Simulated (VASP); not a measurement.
Calculation: PBE GGA, VASP's PBE PAW potentials (set 64) (plane waves; VASP).

A VASP calculation is set up with these files.

### POSCAR
```
As
1
    3.5887030000    -1.9171760000     0.0000000000
    3.5887030000     1.9171760000     0.0000000000
    2.6522810000     0.0000000000     3.1786060000
As
2
Direct
  0.2270000000   0.2270000000   0.2270000000
  0.7776690000   0.7776690000   0.7730000000
```

File KPOINTS:
```
Automatic mesh
0
Gamma
10 10 10
0 0 0
```

INCAR:
```
SYSTEM = As
PREC = Accurate; ENCUT = 400; LREAL = .FALSE.
LASPH = .TRUE.
EDIFF = 1E-6; NELM = 100; ALGO = Normal
LMAXMIX = 4
ISMEAR = 1; SIGMA = 0.05
GGA = PE
ISIF = 2
LWAVE = .FALSE.; LCHARG = .FALSE.
```

POTCAR, in this order: As (PBE.64 set). Program: vasp_std.

Output

### OUTCAR
```
 ion  position               nearest neighbor table
   1  0.227  0.227  0.227-   2 2.48   2 2.54   2 2.54
   2  0.778  0.778  0.773-   1 2.48   1 2.54   1 2.54
  LATTYP: Found a base centered monoclinic cell.
 ALAT       =     6.6273440428
 B/A-ratio  =     0.5785654065
 C/A-ratio  =     0.6246578579
 COS(beta)  =    -0.5554653734
 Subroutine PRICEL returns:
 Original cell was already a primitive cell.
 Subroutine GETGRP returns: Found  4 space group operations
The static configuration has the point symmetry C_1h.
 The point group associated with its full space group is C_2h.
The dynamic configuration has the point symmetry C_1h.
 Subroutine INISYM returns: Found  4 space group operations
 Subroutine IBZKPT returns following result:
 Found    282 irreducible k-points:

 Following reciprocal coordinates:
            Coordinates               Weight
  0.000000  0.000000  0.000000      1.000000
  0.100000  0.000000  0.000000      4.000000
  0.200000  0.000000  0.000000      4.000000
  0.300000  0.000000  0.000000      4.000000
  0.400000 -0.000000  0.000000      4.000000
  0.500000  0.000000 -0.000000      2.000000
  0.100000  0.100000  0.000000      2.000000
  0.200000  0.100000  0.000000      4.000000
  0.300000  0.100000  0.000000      4.000000
  0.400000  0.100000  0.000000      4.000000
  0.500000  0.100000  0.000000      4.000000
 -0.400000  0.100000  0.000000      4.000000
 -0.300000  0.100000 -0.000000      4.000000
 -0.200000  0.100000  0.000000      4.000000
 -0.100000  0.100000  0.000000      2.000000
  0.200000  0.200000  0.000000      2.000000
  0.300000  0.200000 -0.000000      4.000000
  0.400000  0.200000  0.000000      4.000000
  0.500000  0.200000  0.000000      4.000000
 -0.400000  0.200000  0.000000      4.000000
...
```

### OSZICAR
```
       N       E                     dE             d eps       ncg     rms          rms(c)
DAV:   1     0.254872686071E+02    0.25487E+02   -0.37466E+03  5084   0.747E+02
DAV:   2    -0.831518613686E+01   -0.33802E+02   -0.32781E+02  7873   0.112E+02
DAV:   3    -0.932412796798E+01   -0.10089E+01   -0.10060E+01  5925   0.234E+01
DAV:   4    -0.932910082536E+01   -0.49729E-02   -0.49718E-02  6401   0.173E+00
DAV:   5    -0.932911315534E+01   -0.12330E-04   -0.12330E-04  5816   0.749E-02    0.330E+00
DAV:   6    -0.931756238772E+01    0.11551E-01   -0.76438E-03  5734   0.647E-01    0.199E+00
DAV:   7    -0.931239529143E+01    0.51671E-02   -0.15611E-02  5661   0.964E-01    0.850E-02
DAV:   8    -0.931248138780E+01   -0.86096E-04   -0.92614E-04  5252   0.226E-01    0.365E-02
DAV:   9    -0.931252596121E+01   -0.44573E-04   -0.74534E-05  5975   0.680E-02    0.158E-02
DAV:  10    -0.931252809931E+01   -0.21381E-05   -0.59993E-06  5632   0.174E-02    0.417E-03
DAV:  11    -0.931252814422E+01   -0.44908E-07   -0.12579E-06  3721   0.918E-03
   1 F= -.93125281E+01 E0= -.93125171E+01  d E =-.332081E-04
```

OUTCAR:
```
------------------------ aborting loop because EDIFF is reached ----------------------------------------
  FORCE on cell =-STRESS in cart. coord.  units (eV):
  Direction    XX          YY          ZZ          XY          YZ          ZX
  --------------------------------------------------------------------------------------
  Total        1.2525194      0.2220831      0.4708989      0.0000000      0.0000000     -0.4667096
  in kB       45.8805738      8.1350451     17.2493243      0.0000000      0.0000000    -17.0958667
  external PRESSURE =      23.7549811 kB  Pullay stress =       0.0000000 kB
  volume of cell :       43.74
      direct lattice vectors                 reciprocal lattice vectors
     3.588703000 -1.917176000  0.000000000     0.139326102 -0.260800260 -0.116255985
     3.588703000  1.917176000  0.000000000     0.139326102  0.260800260 -0.116255985
     2.652281000  0.000000000  3.178606000     0.000000000  0.000000000  0.314603320
 POSITION                                       TOTAL-FORCE (eV/Angst)
 -----------------------------------------------------------------------------------
      2.23134      0.00000      0.72154         0.609188      0.000000     -0.070881
      7.63186      0.00000      2.45706        -0.609188      0.000000      0.070881
 -----------------------------------------------------------------------------------
    total drift:                               -0.000001      0.000000      0.000000
  FREE ENERGIE OF THE ION-ELECTRON SYSTEM (eV)
  ---------------------------------------------------
  free  energy   TOTEN  =        -9.3125281442 eV

  energy  without entropy=       -9.3124949361  energy(sigma->0) =       -9.31251707
```
(Selected blocks of OUTCAR.)

The crystal is As in a distorted A7 structure: the cell is strained and the atoms are shifted off their ideal sites, which lowers the symmetry from R-3m to C2/m. The forces and stress are those of this distorted crystal, not of A7 arsenic at rest. The cell was not relaxed at this level. The run is one of a series of settings (SIGMA = 0.05 against the base run), some of them coarse on purpose.
